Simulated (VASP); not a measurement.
All values below come from r2SCAN meta-GGA, VASP's PBE PAW potentials (set 64) (plane waves; VASP).

VASP ran on this input.

KPOINTS:
```
Automatic mesh
0
Gamma
7 7 7
0 0 0
```

### INCAR
```
SYSTEM = Sn
PREC = Accurate
ENCUT = 500
EDIFF = 1E-6
NELM = 100
ALGO = Normal
LREAL = .FALSE.
LASPH = .TRUE.
ISMEAR = 0
SIGMA = 0.05
METAGGA = R2SCAN
LMIXTAU = .TRUE.
LMAXMIX = 4
LWAVE = .FALSE.
LCHARG = .FALSE.
IBRION = 2
ISIF = 3
NSW = 40
EDIFFG = -0.02
PSTRESS = 100
```

POSCAR:
```
Sn
1
   -0.0000000000     3.1147556000     3.1147556000
    3.1147556000     0.0000000000     3.1147556000
    3.1147556000     3.1147556000     0.0000000000
Sn
2
Direct
  0.0000000000   0.0000000000   0.0000000000
  0.2500000000   0.2500000000   0.2500000000
```

POTCAR, in this order: Sn_d (PBE.64 set). Program: vasp_std.

The run wrote:

File OSZICAR:
```
       N       E                     dE             d eps       ncg     rms          rms(c)
DAV:   1     0.160309882507E+03    0.16031E+03   -0.15386E+04   720   0.233E+03
DAV:   2    -0.349140538179E+02   -0.19522E+03   -0.19341E+03   720   0.437E+02
DAV:   3    -0.528328554390E+02   -0.17919E+02   -0.17764E+02   806   0.145E+02
DAV:   4    -0.533726516793E+02   -0.53980E+00   -0.53905E+00   800   0.273E+01
DAV:   5    -0.533974082755E+02   -0.24757E-01   -0.24755E-01   986   0.531E+00    0.583E+00
DAV:   6    -0.492467955549E+02    0.41506E+01   -0.13802E+00   820   0.219E+01    0.274E+00
DAV:   7    -0.490103260937E+02    0.23647E+00   -0.50652E-01   764   0.963E+00    0.112E+00
DAV:   8    -0.492134757341E+02   -0.20315E+00   -0.30336E-01   724   0.622E+00    0.297E-01
DAV:   9    -0.491913821967E+02    0.22094E-01   -0.13933E-02   770   0.117E+00    0.219E-01
DAV:  10    -0.491888285883E+02    0.25536E-02   -0.99819E-04   776   0.365E-01    0.198E-01
DAV:  11    -0.492004128570E+02   -0.11584E-01   -0.99951E-03   728   0.111E+00    0.105E-01
DAV:  12    -0.492014656343E+02   -0.10528E-02   -0.90412E-04   742   0.439E-01    0.522E-02
DAV:  13    -0.492015480688E+02   -0.82435E-04   -0.89440E-05   888   0.971E-02    0.305E-02
DAV:  14    -0.492018087491E+02   -0.26068E-03   -0.65165E-05   726   0.110E-01    0.961E-03
DAV:  15    -0.492018164562E+02   -0.77070E-05   -0.12879E-05   572   0.351E-02    0.392E-03
DAV:  16    -0.492018209448E+02   -0.44886E-05   -0.25867E-06   570   0.184E-02    0.286E-03
DAV:  17    -0.492018247058E+02   -0.37610E-05   -0.29977E-06   562   0.184E-02    0.324E-03
DAV:  18    -0.492018246420E+02    0.63790E-07   -0.11255E-07   372   0.468E-03
   1 F= -.45429654E+02 E0= -.45429654E+02  d E =-.454297E+02
       N       E                     dE             d eps       ncg     rms          rms(c)
DAV:   1    -0.491926147956E+02    0.92099E-02   -0.69244E-02   790   0.485E+00    0.306E-01
DAV:   2    -0.491900491934E+02    0.25656E-02   -0.43454E-03   910   0.122E+00    0.139E-01
DAV:   3    -0.491894270269E+02    0.62217E-03   -0.16939E-03   928   0.732E-01    0.237E-02
DAV:   4    -0.491893829925E+02    0.44034E-04   -0.14859E-04   720   0.133E-01    0.487E-03
DAV:   5    -0.491894265818E+02   -0.43589E-04   -0.65246E-05   720   0.902E-02    0.365E-03
DAV:   6    -0.491894006390E+02    0.25943E-04   -0.58646E-05   720   0.866E-02    0.382E-03
DAV:   7    -0.491894391143E+02   -0.38475E-04   -0.53591E-06   560   0.253E-02    0.174E-03
DAV:   8    -0.491894531673E+02   -0.14053E-04   -0.49366E-06   564   0.263E-02    0.332E-04
DAV:   9    -0.491894539292E+02   -0.76189E-06   -0.37344E-07   370   0.105E-02
   2 F= -.45429607E+02 E0= -.45429607E+02  d E =0.471252E-04
       N       E                     dE             d eps       ncg     rms          rms(c)
DAV:   1    -0.491984652824E+02   -0.90121E-02   -0.27130E-02   790   0.305E+00    0.191E-01
DAV:   2    -0.491974830207E+02    0.98226E-03   -0.16787E-03   910   0.757E-01    0.867E-02
DAV:   3    -0.491972268555E+02    0.25617E-03   -0.66812E-04   928   0.460E-01    0.151E-02
DAV:   4    -0.491972020716E+02    0.24784E-04   -0.63732E-05   720   0.858E-02    0.306E-03
DAV:   5    -0.491972129018E+02   -0.10830E-04   -0.25954E-05   720   0.550E-02    0.217E-03
DAV:   6    -0.491972121343E+02    0.76749E-06   -0.19615E-05   720   0.489E-02    0.234E-03
DAV:   7    -0.491972212195E+02   -0.90852E-05   -0.17412E-06   558   0.139E-02    0.109E-03
DAV:   8    -0.491972236086E+02   -0.23890E-05   -0.18440E-06   558   0.156E-02    0.217E-04
DAV:   9    -0.491972232339E+02    0.37468E-06   -0.12938E-07   366   0.601E-03
   3 F= -.45429678E+02 E0= -.45429678E+02  d E =-.239724E-04
```

### OUTCAR
```
------------------------ aborting loop because EDIFF is reached ----------------------------------------
  FORCE on cell =-STRESS in cart. coord.  units (eV):
  Direction    XX          YY          ZZ          XY          YZ          ZX
  --------------------------------------------------------------------------------------
  Total        3.7686440      3.7686440      3.7686440      0.0000000      0.0000000      0.0000000
  in kB      100.0291612    100.0291612    100.0291612      0.0000000      0.0000000      0.0000000
  external PRESSURE =       0.0291612 kB  Pullay stress =     100.0000000 kB
  volume of cell :       60.36
      direct lattice vectors                 reciprocal lattice vectors
    -0.000000000  3.113481990  3.113481990    -0.160591904  0.160591904  0.160591904
     3.113481990  0.000000000  3.113481990     0.160591904 -0.160591904  0.160591904
     3.113481990  3.113481990 -0.000000000     0.160591904  0.160591904 -0.160591904
 POSITION                                       TOTAL-FORCE (eV/Angst)
 -----------------------------------------------------------------------------------
     -0.00000      0.00000      0.00000         0.000000      0.000000      0.000000
      1.55674      1.55674      1.55674        -0.000000     -0.000000     -0.000000
 -----------------------------------------------------------------------------------
    total drift:                               -0.000000      0.000000      0.000000
  FREE ENERGIE OF THE ION-ELECTRON SYSTEM (eV)
  ---------------------------------------------------
  free  energy   TOTEN  =       -49.1972232339 eV

  energy  without entropy=      -49.1972232339  energy(sigma->0) =      -49.19722323
  enthalpy is  TOTEN    =       -45.4296778986 eV   P V=        3.7675453352

 reached required accuracy - stopping structural energy minimisation
```
(Selected blocks of OUTCAR.)

**CONTCAR**
```
Sn
   1.00000000000000
    -0.0000000000000000    3.1134819900478465    3.1134819900478465
     3.1134819900478465    0.0000000000000000    3.1134819900478465
     3.1134819900478465    3.1134819900478465   -0.0000000000000000
  Sn
     2
Direct
     0.0000000000000000    0.0000000000000000    0.0000000000000000
     0.2500000000000000    0.2500000000000000    0.2500000000000000
```

File OUTCAR:
```
 val. band max:        7.0223810117   @ k =   0.0000   0.0000   0.0000

 cond. band min:       7.4887863010   @ k =   0.4286   0.0000   0.0000


 Fermi energy:         7.2441742979

 k-point     1 :       0.0000    0.0000    0.0000
  band No.  band energies     occupation
      1     -15.7084      2.00000
      2     -15.7084      2.00000
      3     -15.7084      2.00000
      4     -15.6223      2.00000
      5     -15.6223      2.00000
      6     -15.1757      2.00000
      7     -15.1756      2.00000
      8     -15.1756      2.00000
      9     -15.1340      2.00000
     10     -15.1340      2.00000
     11      -5.0571      2.00000
     12       7.0224      2.00000
     13       7.0224      2.00000
     14       7.0224      2.00000
     15       7.6064      0.00000
     16       9.2219      0.00000
     17       9.2219      0.00000
     18       9.2219      0.00000

 k-point     2 :       0.1429    0.0000    0.0000
  band No.  band energies     occupation
      1     -15.7282      2.00000
      2     -15.7282      2.00000
      3     -15.7020      2.00000
      4     -15.5935      2.00000
      5     -15.5934      2.00000
      6     -15.2013      2.00000
      7     -15.2013      2.00000
      8     -15.1845      2.00000
      9     -15.1134      2.00000
     10     -15.1134      2.00000
     11      -4.8214      2.00000
     12       4.5879      2.00000
     13       6.5718      2.00000
     14       6.5718      2.00000
     15       8.1644      0.00000
     16       9.7793      0.00000
     17       9.7794      0.00000
     18      10.6359      0.00000

 k-point     3 :       0.2857    0.0000    0.0000
  band No.  band energies     occupation
      1     -15.7506      2.00000
      2     -15.7506      2.00000
      3     -15.6874      2.00000
      4     -15.5537      2.00000
      5     -15.5537      2.00000
      6     -15.2296      2.00000
      7     -15.2296      2.00000
      8     -15.2049      2.00000
      9     -15.0934      2.00000
...
```

Unless said otherwise, spin-orbit coupling is left out, though it shifts the bands of the heavy elements here.

The compound is Sn in the diamond structure, grey tin, stable below 13 °C at ambient pressure. This run relaxes it under an external pressure of 10 GPa, where real tin takes denser structures, so the compressed cell is hypothetical. The 7×7×7 mesh misses the L point, so the conduction band minimum printed is only the lowest on the mesh. Symmetry was kept, so distortions that lower it aren't found.
